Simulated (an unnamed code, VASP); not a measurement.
# SiRu15 (Ru(0001)-c(4x2)-Si surface alloy): VASP beside the unnamed code, part 2 of 2

Aim: how closely do two programs agree when they are given the same cell, functional and k mesh? Of the first pair: The structure shown is the start of the unnamed-code relaxation below; VASP solves that cell, so the two are compared at the walk's first step.

VASP 6.6.1 and the unnamed code.

So far: Starting point; the unnamed code: relaxation, PBE.

**3. VASP: single point, PBE, start cell, pair 1**

Level of this step: PBE; plane waves and PAW (Ru_pv, Si) (VASP).

The same cell, functional, mesh and smearing now go to VASP, with its own data sets.

Lines of VASP's logs that name or quote its potential files are left out.

The input, INCAR:

```
SYSTEM = SiRu15
PREC = Accurate
ENCUT = 400
EDIFF = 1E-06
NELM = 120
ISMEAR = -1
SIGMA = 0.1
LREAL = .FALSE.
ALGO = Normal
GGA = PE
NBANDS = 132
LASPH = .TRUE.
LORBIT = 11
LWAVE = .FALSE.
LCHARG = .FALSE.
ISIF = 2
LDIPOL = .TRUE.
IDIPOL = 3
DIPOL = 0.5 0.5 0.494
LVHAR = .TRUE.
GGA_COMPAT = .FALSE.
NELMDL = -8
KPAR = 4
```

The input, POSCAR:

```
SiRu15
1.0
    5.4000000000      0.0000000000      0.0000000000
    0.0000000000      4.6765371804      0.0000000000
    0.0000000000      0.0000000000     23.7152000000
Ru Si
15 1
Direct
    0.0000000000      0.3333333918      0.3584199163
    0.2500000000      0.8333332655      0.3584199163
    0.5000000000      0.3333333918      0.3584199163
    0.7500000000      0.8333332655      0.3584199163
    0.0000000000      0.0000000000      0.4485899339
    0.2500000000      0.5000000876      0.4485899339
    0.5000000000      0.0000000000      0.4485899339
    0.7500000000      0.5000000876      0.4485899339
    0.0000000000      0.3333333918      0.5387599514
    0.2500000000      0.8333332655      0.5387599514
    0.5000000000      0.3333333918      0.5387599514
    0.7500000000      0.8333332655      0.5387599514
    0.0000000000      0.0000000000      0.6289299690
    0.2500000000      0.5000000876      0.6289299690
    0.5000000000      0.0000000000      0.6289299690
    0.7500000000      0.5000000876      0.6415800837
```

The input, KPOINTS:

```
Automatic mesh
0
Gamma
5 6 1
0 0 0
```

Potentials, in the order of the species: Ru_pv and Si (PBE family, release 64).

Run with:

```sh
$ mpirun -np 4 vasp_std
```

Numbers of over 12 decimals in the logs are rounded to 6 here.

Output:

```text
[banner, memory and clock lines left out]
running    4 mpi-ranks, on    1 nodes
 distrk:  each k-point on    1 cores,    4 groups
 distr:  one band on    1 cores,    1 groups

 POSCAR found type information on POSCAR RuSi
 POSCAR found :  2 types and      16 ions
 LDA part: xc-table for (Slater+PW92), standard interpolation
 POSCAR, INCAR and KPOINTS ok, starting setup
 FFT: planning ... GRIDC
 FFT: planning ... GRID_SOFT
 FFT: planning ... GRID
 WAVECAR not read
 entering main loop
       N       E                     dE             d eps       ncg     rms          rms(c)
DAV:   1     0.182025977906E+04    0.18203E+04   -0.12077E+05  4248   0.125E+03
DAV:   2    -0.819716656828E+02   -0.19022E+04   -0.18251E+04  3436   0.406E+02
DAV:   3    -0.145108442138E+03   -0.63137E+02   -0.59508E+02  3800   0.685E+01
DAV:   4    -0.147224455468E+03   -0.21160E+01   -0.20845E+01  3928   0.104E+01
DAV:   5    -0.147322208552E+03   -0.97753E-01   -0.97665E-01  4264   0.193E+00
DAV:   6    -0.147324391047E+03   -0.21825E-02   -0.21821E-02  4128   0.293E-01
DAV:   7    -0.147324503797E+03   -0.11275E-03   -0.11275E-03  4276   0.563E-02
DAV:   8    -0.147324508175E+03   -0.43780E-05   -0.43780E-05  3584   0.102E-02    0.436E+01
DAV:   9    -0.141165320188E+03    0.61592E+01   -0.35205E+01  3460   0.249E+01    0.199E+01
DAV:  10    -0.232396279684E+03   -0.91231E+02   -0.11241E+02  3936   0.735E+01    0.825E+01
DAV:  11    -0.191282754555E+03    0.41114E+02   -0.25559E+02  4096   0.432E+01    0.596E+01
DAV:  12    -0.141052249367E+03    0.50231E+02   -0.95861E+01  4156   0.260E+01    0.175E+01
DAV:  13    -0.137924859688E+03    0.31274E+01   -0.16812E+01  3936   0.167E+01    0.792E+00
DAV:  14    -0.137280477466E+03    0.64438E+00   -0.25520E+00  3720   0.876E+00    0.319E+00
[...]
DAV:  31    -0.137184613675E+03   -0.69277E-04   -0.69924E-06  2568   0.865E-03    0.436E-03
DAV:  32    -0.137184644809E+03   -0.31133E-04   -0.30765E-06  2560   0.347E-03    0.315E-03
DAV:  33    -0.137184663934E+03   -0.19125E-04   -0.12119E-06  2320   0.229E-03    0.142E-03
DAV:  34    -0.137184683294E+03   -0.19360E-04   -0.14382E-06  2388   0.189E-03    0.117E-03
DAV:  35    -0.137184696790E+03   -0.13496E-04   -0.30654E-07  2032   0.139E-03    0.434E-04
DAV:  36    -0.137184707353E+03   -0.10563E-04   -0.49692E-07  2204   0.817E-04    0.584E-04
DAV:  37    -0.137184711760E+03   -0.44069E-05   -0.27786E-07  2056   0.663E-04    0.229E-04
DAV:  38    -0.137184712653E+03   -0.89315E-06   -0.62735E-08  1840   0.365E-04
   1 F= -.13718471E+03 E0= -.13688213E+03  d E =-.605175E+00
```

Hardware: 4 MPI ranks of Intel Xeon 6975P-C (Granite Rapids), shared host.

From OUTCAR (step 3):

```text
ion  position               nearest neighbor table
   1  0.000  0.333  0.358-   6 2.65   8 2.65   5 2.65   4 2.70   2 2.70   3 2.70   3 2.70   4 2.70
                             2 2.70
   2  0.250  0.833  0.358-   6 2.65   5 2.65   7 2.65   3 2.70   1 2.70   4 2.70   4 2.70   3 2.70
                             1 2.70
   3  0.500  0.333  0.358-   6 2.65   8 2.65   7 2.65   4 2.70   2 2.70   1 2.70   1 2.70   4 2.70
                             2 2.70
   4  0.750  0.833  0.358-   8 2.65   7 2.65   5 2.65   3 2.70   1 2.70   2 2.70   2 2.70   3 2.70
                             1 2.70
   5  0.000  0.000  0.449-  10 2.65  12 2.65   2 2.65   4 2.65   9 2.65   1 2.65   8 2.70   6 2.70
                             7 2.70   7 2.70   6 2.70   8 2.70
   6  0.250  0.500  0.449-  10 2.65   2 2.65   9 2.65  11 2.65   3 2.65   1 2.65   7 2.70   5 2.70
                             8 2.70   8 2.70   7 2.70   5 2.70
   7  0.500  0.000  0.449-  10 2.65  12 2.65   2 2.65   4 2.65  11 2.65   3 2.65   8 2.70   6 2.70
                             5 2.70   5 2.70   6 2.70   8 2.70
   8  0.750  0.500  0.449-  12 2.65   4 2.65  11 2.65   9 2.65   1 2.65   3 2.65   7 2.70   5 2.70
                             6 2.70   6 2.70   7 2.70   5 2.70
   9  0.000  0.333  0.539-   6 2.65   8 2.65  14 2.65   5 2.65  13 2.65  10 2.70  12 2.70  11 2.70
                            11 2.70  12 2.70  10 2.70  16 2.89
  10  0.250  0.833  0.539-   6 2.65  14 2.65   7 2.65   5 2.65  13 2.65  15 2.65  11 2.70   9 2.70
                            12 2.70  12 2.70   9 2.70  11 2.70
  11  0.500  0.333  0.539-   6 2.65   8 2.65  14 2.65   7 2.65  15 2.65  10 2.70  12 2.70   9 2.70
                             9 2.70  12 2.70  10 2.70  16 2.89
  12  0.750  0.833  0.539-   8 2.65   7 2.65   5 2.65  13 2.65  15 2.65   9 2.70  11 2.70  10 2.70
                            10 2.70  11 2.70   9 2.70  16 2.89
  13  0.000  0.000  0.629-  10 2.65  12 2.65   9 2.65  14 2.70  15 2.70  15 2.70  14 2.70  16 2.72
                            16 2.72
  14  0.250  0.500  0.629-  10 2.65   9 2.65  11 2.65  13 2.70  15 2.70  13 2.70  15 2.70  16 2.72
                            16 2.72
  15  0.500  0.000  0.629-  10 2.65  12 2.65  11 2.65  14 2.70  13 2.70  13 2.70  14 2.70  16 2.72
                            16 2.72
  16  0.750  0.500  0.642-  13 2.72  15 2.72  14 2.72  14 2.72  15 2.72  13 2.72  12 2.89  11 2.89
                             9 2.89

  LATTYP: Found a simple orthorhombic cell.
 ALAT       =     4.6765371804
 B/A-ratio  =     1.1547005384
 C/A-ratio  =     5.0711026311

 Subroutine GETGRP returns: Found  2 space group operations
 (whereof  1 operations were pure point group operations)

The static configuration has the point symmetry C_1 .
 The point group associated with its full space group is C_1h.

 Found     12 irreducible k-points:

   k-points           NKPTS =     12   k-points in BZ     NKDIM =     12   number of bands    NBANDS=    132

   dimension x,y,z NGX =    36 NGY =   32 NGZ =  160
   dimension x,y,z NGXF=    72 NGYF=   64 NGZF=  320

   ENCUT  =  400.0 eV  29.40 Ry    5.42 a.u.   8.81  7.63 38.67*2*pi/ulx,y,z

   NELECT =     214.0000    total number of electrons

 k-points in reciprocal lattice and weights: Automatic mesh
   0.00000000  0.00000000  0.00000000       0.033
   0.20000000  0.00000000  0.00000000       0.067
   0.40000000  0.00000000  0.00000000       0.067
   0.00000000  0.16666667  0.00000000       0.067
   0.20000000  0.16666667  0.00000000       0.133
   0.40000000  0.16666667  0.00000000       0.133
   0.00000000  0.33333333  0.00000000       0.067
   0.20000000  0.33333333  0.00000000       0.133
   0.40000000  0.33333333  0.00000000       0.133
   0.00000000  0.50000000  0.00000000       0.033
   0.20000000  0.50000000  0.00000000       0.067
   0.40000000  0.50000000  0.00000000       0.067

 dipolmoment           0.000000      0.000000     -0.035819 electrons x Angstroem

 average (electrostatic) potential at core
       1 -78.2287       2 -78.2434       3 -78.2287       4 -78.2445       5 -78.7110
       6 -78.6874       7 -78.7110       8 -78.6480       9 -78.5737      10 -78.6297
      11 -78.5737      12 -78.5197      13 -78.1335      14 -78.2127      15 -78.1335
      16 -88.2704

 E-fermi :   1.5176

 k-point     1 :       0.0000    0.0000    0.0000
  band No.  band energies     occupation
    ...
    102       0.9479      1.99331
    103       1.1637      1.94357
    104       1.3623      1.65067
    105       1.4630      1.26644
    106       1.4841      1.16612
    107       1.6538      0.40792
    108       1.7896      0.12359
    109       1.8590      0.06371
    110       1.8748      0.05467
    111       2.0944      0.00624
    ...

 k-point     2 :       0.2000    0.0000    0.0000
  band No.  band energies     occupation
    ...
    104       1.2001      1.91979
    105       1.2697      1.84534
    106       1.4074      1.50116
    107       1.4722      1.22314
    108       1.6019      0.60202
    109       1.6914      0.29924
    110       1.7702      0.14805
    111       1.9884      0.01788
    112       2.0801      0.00719
    113       2.2478      0.00135
    ...

 k-point     3 :       0.4000    0.0000    0.0000
  band No.  band energies     occupation
    ...
    105       0.9258      1.99463
    106       1.0492      1.98169
    107       1.1378      1.95617
    108       1.2139      1.90840
    109       1.3580      1.66287
    110       1.6295      0.49223
    111       1.8257      0.08779
    112       1.8833      0.05033
    113       2.0285      0.01202
    114       2.1026      0.00574
    ...

  Total      -12.8902137    -11.9017546     -9.4389274      0.0000000      0.0625537      0.0000000
  in kB      -34.4846447    -31.8402618    -25.2515642      0.0000000      0.1673474      0.0000000
  external PRESSURE =     -30.5254902 kB  Pullay stress =       0.0000000 kB

  energy-cutoff  :      400.00
  volume of cell :      598.89
      direct lattice vectors                 reciprocal lattice vectors
     5.400000000  0.000000000  0.000000000     0.185185185  0.000000000  0.000000000
     0.000000000  4.676537180  0.000000000     0.000000000  0.213833433  0.000000000
     0.000000000  0.000000000 23.715200000     0.000000000  0.000000000  0.042167049

 POSITION                                       TOTAL-FORCE (eV/Angst)
 -----------------------------------------------------------------------------------
      0.00000      1.55885      8.50000        -0.066077     -0.006267      0.424205
      1.35000      3.89711      8.50000         0.000000     -0.086946      0.655681
      2.70000      1.55885      8.50000         0.066077     -0.006267      0.424205
      4.05000      3.89711      8.50000         0.000000      0.087584      0.517206
      0.00000      0.00000     10.63840        -0.025852     -0.034776     -0.528136
      1.35000      2.33827     10.63840         0.000000      0.119363     -0.572373
      2.70000      0.00000     10.63840         0.025852     -0.034776     -0.528136
      4.05000      2.33827     10.63840         0.000000      0.008116     -0.213320
      0.00000      1.55885     12.77680        -0.350806      0.065933      0.263889
      1.35000      3.89711     12.77680         0.000000     -0.133539      0.543355
      2.70000      1.55885     12.77680         0.350806      0.065933      0.263889
      4.05000      3.89711     12.77680         0.000000     -0.108574      0.131837
      0.00000      0.00000     14.91520        -0.323257     -0.047648     -0.045412
      1.35000      2.33827     14.91520         0.000000      0.165338     -0.119248
      2.70000      0.00000     14.91520         0.323257     -0.047648     -0.045412
      4.05000      2.33827     15.21520         0.000000     -0.005827     -1.172231
 -----------------------------------------------------------------------------------
    total drift:                                0.000000     -0.000445      0.000272

  FREE ENERGIE OF THE ION-ELECTRON SYSTEM (eV)
  ---------------------------------------------------
  free  energy   TOTEN  =      -137.1847126532 eV

  energy  without entropy=     -136.5795379324  energy(sigma->0) =     -136.88212529

 vacuum level on the upper side and lower side of the slab         6.335         6.592

 total charge
# of ion       s       p       d       tot
------------------------------------------
    1        0.388   6.216   5.938  12.543
    2        0.389   6.216   5.938  12.544
    3        0.388   6.216   5.938  12.543
    4        0.388   6.216   5.939  12.542
    5        0.405   6.316   5.936  12.657
    6        0.405   6.316   5.938  12.658
    7        0.405   6.316   5.936  12.657
    8        0.405   6.315   5.945  12.665
    9        0.392   6.300   5.947  12.640
   10        0.407   6.314   5.942  12.664
   11        0.392   6.300   5.947  12.640
   12        0.392   6.300   5.957  12.649
   13        0.357   6.206   5.983  12.546
   14        0.354   6.217   5.961  12.532
   15        0.357   6.206   5.983  12.546
   16        0.766   0.733   0.000   1.499
--------------------------------------------------
tot          6.591  94.704  89.228 190.523

[... 3 further parts left out ...]
```

**4. Differences**

Known differences besides the potentials themselves: the data sets hold 244 valence electrons in the unnamed code (on its default PAW (the set named soft_2) files) and 214 in VASP; the cutoff is 420 eV in the unnamed code and 400 eV in VASP. Total energies have different zeros and are not compared.

Forces on 8 of the 16 atoms, those with the largest forces and the largest differences (eV/Å; atoms numbered as in POSCAR):

```csv
atom,"unnamed code x, y, z","VASP x, y, z"
Ru2,"0.000, -0.087, 0.664","0.000, -0.087, 0.656"
Ru4,"0.000, 0.088, 0.525","0.000, 0.088, 0.517"
Ru5,"-0.025, -0.035, -0.527","-0.026, -0.035, -0.528"
Ru6,"0.000, 0.119, -0.571","0.000, 0.119, -0.572"
Ru7,"0.025, -0.035, -0.527","0.026, -0.035, -0.528"
Ru10,"0.000, -0.134, 0.539","0.000, -0.134, 0.543"
Ru13,"-0.323, -0.047, -0.053","-0.323, -0.048, -0.045"
Si16,"0.000, -0.006, -1.171","0.000, -0.006, -1.172"
```

The forces differ by 3.3 meV/Å r.m.s., which is 1.1 % of the r.m.s. force of 0.303 eV/Å (both taken over all components). Where the cell holds vacuum, a pressure given here is an average over it and none of the material.

**5. The unnamed code: relaxation, PBE**

This run makes the geometry at which the two programs are then compared.

The structure compared here is the end of the unnamed-code relaxation.

This is the run of step 2 again, met here at its other cell.

**6. VASP: single point, PBE, relaxed atoms in a fixed cell, pair 2**

The same cell, functional, mesh and smearing now go to VASP, with its own data sets.

INCAR is that of step 3.

The input, POSCAR:

```
SiRu15
1.0
    5.4000000000      0.0000000000      0.0000000000
    0.0000000000      4.6765371804      0.0000000000
    0.0000000000      0.0000000000     23.7152000000
Ru Si
15 1
Direct
    0.0000000000      0.3333333300      0.3584199163
    0.2500000000      0.8333333300      0.3584199163
    0.5000000000      0.3333333300      0.3584199163
    0.7500000000      0.8333333300      0.3584199163
    0.0000000000      0.0000000000      0.4485899339
    0.2500000000      0.5000000000      0.4485899339
    0.5000000000      0.0000000000      0.4485899339
    0.7500000000      0.5000000000      0.4485899339
    0.9979508966      0.3310141616      0.5388453892
    0.2500000000      0.8335564615      0.5401905382
    0.5020491034      0.3310141616      0.5388453892
    0.7500000000      0.8335467747      0.5381283520
    0.9959802786      0.0001266694      0.6285600355
    0.2500000000      0.5004603988      0.6277839858
    0.5040197214      0.0001266694      0.6285600355
    0.7500000000      0.5026086417      0.6279974827
```

KPOINTS is that of step 3.

Run with:

```sh
$ mpirun -np 4 vasp_std
```

Output:

```text
[... set-up lines as in an earlier step ...]
 entering main loop
       N       E                     dE             d eps       ncg     rms          rms(c)
DAV:   1     0.182354758807E+04    0.18235E+04   -0.12089E+05  4256   0.125E+03
DAV:   2    -0.836465138589E+02   -0.19072E+04   -0.18295E+04  3448   0.406E+02
DAV:   3    -0.145700596370E+03   -0.62054E+02   -0.58648E+02  3800   0.685E+01
DAV:   4    -0.147680866635E+03   -0.19803E+01   -0.19563E+01  3976   0.101E+01
[...]
DAV:  38    -0.137419243563E+03   -0.49208E-05   -0.33149E-07  2148   0.713E-04    0.290E-04
DAV:  39    -0.137419244950E+03   -0.13872E-05   -0.73063E-08  1880   0.381E-04    0.219E-04
DAV:  40    -0.137419245214E+03   -0.26397E-06   -0.30525E-08  1788   0.225E-04
   1 F= -.13741925E+03 E0= -.13711603E+03  d E =-.606436E+00
```

Parts of OUTCAR (step 6):

```text
  Total      -10.8152886     -9.7610533     -5.7263050      0.0000000      0.0765915      0.0000000
  in kB      -28.9336852    -26.1133341    -15.3193422      0.0000000      0.2049021      0.0000000
  external PRESSURE =     -23.4554538 kB  Pullay stress =       0.0000000 kB

 POSITION                                       TOTAL-FORCE (eV/Angst)
 -----------------------------------------------------------------------------------
      0.00000      1.55885      8.50000        -0.083858     -0.016788      0.435491
      1.35000      3.89711      8.50000         0.000000     -0.106775      0.667471
      2.70000      1.55885      8.50000         0.083858     -0.016788      0.435491
      4.05000      3.89711      8.50000         0.000000      0.109666      0.533158
      0.00000      0.00000     10.63840         0.099547     -0.081909     -0.593287
      1.35000      2.33827     10.63840         0.000000      0.186433     -0.602838
      2.70000      0.00000     10.63840        -0.099547     -0.081909     -0.593287
      4.05000      2.33827     10.63840         0.000000      0.005127     -0.312282
      5.38893      1.54800     12.77883         0.002519      0.002264      0.003686
      1.35000      3.89816     12.81073         0.000000      0.000874     -0.005188
      2.71107      1.54800     12.77883        -0.002519      0.002264      0.003686
      4.05000      3.89811     12.76182         0.000000     -0.004376      0.001796
      5.37829      0.00059     14.90643         0.003620      0.006412      0.005135
      1.35000      2.34042     14.88802         0.000000     -0.009495      0.015918
      2.72171      0.00059     14.90643        -0.003620      0.006412      0.005135
      4.05000      2.35047     14.89309         0.000000     -0.001413     -0.000086
 -----------------------------------------------------------------------------------
    total drift:                                0.000000     -0.000771     -0.003816

  FREE ENERGIE OF THE ION-ELECTRON SYSTEM (eV)
  ---------------------------------------------------
  free  energy   TOTEN  =      -137.4192452140 eV

  energy  without entropy=     -136.8128088947  energy(sigma->0) =     -137.11602705

[... 2 parts as in an earlier step ...]

[... 1 further part left out ...]
[key lines of the parts left out:]
E-fermi :   1.5135
```

**7. Comparison**

What differs besides the data sets and the points named for the pairs above, as far as they apply: the data sets hold 244 valence electrons in the unnamed code (on its default PAW (the set named soft_2) files) and 214 in VASP. Total energies have different zeros and are not compared.

Compared:

```csv
quantity,unnamed code,VASP,difference
"work function, lower of the two faces (eV)",4.82,4.81,0.00
"work function, higher of the two faces (eV)",5.08,5.08,0.00
```

Forces on 10 of the 16 atoms, those with the largest forces and the largest differences (eV/Å; atoms numbered as in POSCAR):

```csv
atom,"unnamed code x, y, z","VASP x, y, z"
Ru1,"-0.084, -0.017, 0.443","-0.084, -0.017, 0.435"
Ru2,"0.000, -0.107, 0.675","0.000, -0.107, 0.667"
Ru3,"0.084, -0.017, 0.443","0.084, -0.017, 0.435"
Ru4,"0.000, 0.110, 0.541","0.000, 0.110, 0.533"
Ru5,"0.099, -0.082, -0.593","0.100, -0.082, -0.593"
Ru6,"0.000, 0.186, -0.604","0.000, 0.186, -0.603"
Ru7,"-0.099, -0.082, -0.593","-0.100, -0.082, -0.593"
Ru13,"0.003, 0.006, -0.005","0.004, 0.006, 0.005"
Ru14,"0.000, -0.008, 0.008","0.000, -0.009, 0.016"
Ru15,"-0.003, 0.006, -0.005","-0.004, 0.006, 0.005"
```

The forces differ by 3.4 meV/Å r.m.s., which is 1.5 % of the r.m.s. force of 0.223 eV/Å (both taken over all components). Where the cell holds vacuum, a pressure given here is an average over it and none of the material.

**8. Summary of results**

```json
{"r.m.s. force difference (single point, PBE, start cell, pair 1)": "1.1 % of the r.m.s. force", "r.m.s. force difference (single point, PBE, relaxed atoms in a fixed cell, pair 2)": "1.5 % of the r.m.s. force"}
```

What this shows: The r.m.s. force difference is 1.5 % of the r.m.s. force (single point, PBE, relaxed atoms in a fixed cell, pair 2), within the 3 % picked in this series as the mark of a large difference. The data sets hold unlike numbers of valence electrons (244 in the unnamed code and 214 in VASP), so part of the differences may come from the potentials. How closely two codes agree says nothing of how well the functional describes the real material.

[Lines on the potential files, build, host, timing and source positions are cut from VASP's logs without a mark.]

[Logs are printed without paths, hosts, clocks, repeated set-up lines and the standing remarks that a program may print on its own settings, such as how far it seeks lower states.]

[Hosts, paths, dates, database ids (printed as entryN), source tags and the programs' standing remarks are cut or masked in the printed files.]

[VASP runs that did not converge can be left out without a line of their own.]
